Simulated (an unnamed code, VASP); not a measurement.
# NaH18C20S2NO22F12 (Na+ TFSI- in fluoroethylene carbonate at 400 K): VASP beside the unnamed code, part 2 of 2

Wanted: the spread between two codes on one cell, functional and k mesh. The cell is taken from a series of runs on this material, whose earlier steps may have relaxed, scaled, displaced or heated it; both programs get it as it stands.

VASP 6.6.1 and the unnamed code.

So far. Step 2 (VASP: single point, PBE): The run ends at a pressure of 4.01 GPa, with forces up to 4.9 eV/Å. Step 3 (unnamed code: single point, PBE): The run ends at a pressure of 3.66 GPa, with forces up to 5.0 eV/Å.

## 4. Comparison

Known differences besides the potentials themselves: the data sets hold 680 valence electrons in the unnamed code (on its default PAW (the set named soft_2) files) and 676 in VASP; the cutoff is 420 eV in the unnamed code and 600 eV in VASP (PREC = Accurate, projectors in real space). Total energies have different zeros and are not compared.

Compared:

| quantity | unnamed code | VASP | difference |
| --- | --- | --- | --- |
| pressure (GPa) | 3.66 | 4.01 | -0.35 |
| gap on the k mesh (eV) | 4.490 | 4.497 | -0.008 |

Forces on 10 of the 152 atoms, those with the largest forces and the largest differences (eV/Å; atoms numbered as in POSCAR):

```csv
atom,"unnamed code x, y, z","VASP x, y, z"
O34,"-0.043, 0.467, 0.358","0.193, 0.820, 0.660"
O50,"-3.383, -0.557, 2.051","-3.576, -0.619, 2.140"
C54,"0.507, 0.047, 2.749","0.374, 0.515, 2.492"
C57,"3.497, 2.912, -0.318","3.520, 2.879, -0.356"
C60,"-3.180, 2.416, 1.979","-3.197, 2.463, 1.866"
C62,"-1.207, 1.556, -3.492","-1.342, 1.492, -3.620"
C69,"0.896, 4.523, 0.719","0.877, 4.523, 0.727"
C80,"0.713, 0.650, -4.291","0.831, 0.663, -4.366"
C90,"0.676, -1.407, -4.784","0.730, -1.339, -4.681"
F101,"-0.854, -1.995, -1.698","-0.779, -2.494, -1.937"
```

The forces differ by 152 meV/Å r.m.s., which is 12.8 % of the r.m.s. force of 1.183 eV/Å (both taken over all components). A gap on the mesh is an upper bound, since the band edges may lie between its points.

## 5. Results

```yaml
r_m_s_force_difference_single_point_pbe: 13 % of the r.m.s. force
```

In words: The r.m.s. force difference is 13 % of the r.m.s. force (single point, PBE), beyond the 3 % picked in this series as the mark of a large difference. The data sets hold unlike numbers of valence electrons (680 in the unnamed code and 676 in VASP), so part of the differences may come from the potentials. What causes the difference of the single point, PBE pair stays open here. How closely two codes agree says nothing of how well the functional describes the real material.

What the underlying runs cost (SCF, PBE, NaH18C20S2NO22F12, 152 atoms, k-mesh 1×1×1), on shared hosts:

| program | cutoff | hardware | wall time |
| --- | --- | --- | --- |
| VASP | 600 eV | 1 × NVIDIA H100 80GB HBM3 (shared with other runs) with 1 MPI rank × 3 threads of AMD EPYC 7R13 (Zen 3) | not given |
| unnamed code | 420 eV | 4 threads of Arm Neoverse V1 | 48 s |

[Lines on the potential files, build, host, timing and source positions are cut from VASP's logs without a mark.]

[Logs are printed without paths, hosts, clocks, repeated set-up lines and the standing remarks that a program may print on its own settings, such as how far it seeks lower states.]

[Hosts, paths, dates, database ids (printed as entryN), source tags and the programs' standing remarks are cut or masked in the printed files.]

[VASP runs that did not converge can be left out without a line of their own.]
